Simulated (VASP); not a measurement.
The cell holds one CoAl (CsCl type) (110) slab, with vacuum along c, ions free to move until forces fall under 0.03 eV/Å, no reconstruction beyond this cell, dipole correction on.

Input:

```
CELL_PARAMETERS angstrom
      2.85118     0.00000     0.00000
      0.00000     4.03217     0.00000
      0.00000     0.00000    25.03415
ATOMIC_POSITIONS crystal
  Al 0.50000 0.00000 0.33485
  Al 0.50000 0.50000 0.41943
  Al 0.50000 0.00000 0.50000
  Al 0.50000 0.50000 0.58057
  Al 0.50000 0.00000 0.66515
  Co 0.00000 0.50000 0.34246
  Co 0.00000 0.00000 0.42018
  Co 0.00000 0.50000 0.50000
  Co 0.00000 0.00000 0.57982
  Co 0.00000 0.50000 0.65754
```

These are PBE GGA, VASP's PBE PAW potentials (set 64) (plane waves; VASP) values and carry that method's errors. Settings: 400 eV cut-off, 10×7×1 Γ-centred mesh, first-order Methfessel-Paxton smearing of 0.10 eV, potentials Al Co.

Slab and bulk use different k-meshes, so the surface energy is good to a few per cent at best.

Q: Predict its surface energy, work function, band gap (on the k-mesh).

A: 
```json
{
  "surface_energy": "2.15 J/m²",
  "work_function": "4.87 eV",
  "band gap (on the k-mesh)": "none (metal, semimetal or under 0.01 eV)"
}
```

The cell is a thin slab with vacuum, built from CoAl (CsCl type): (110) face. The run is not spin-polarised, so no magnetic state was tried.
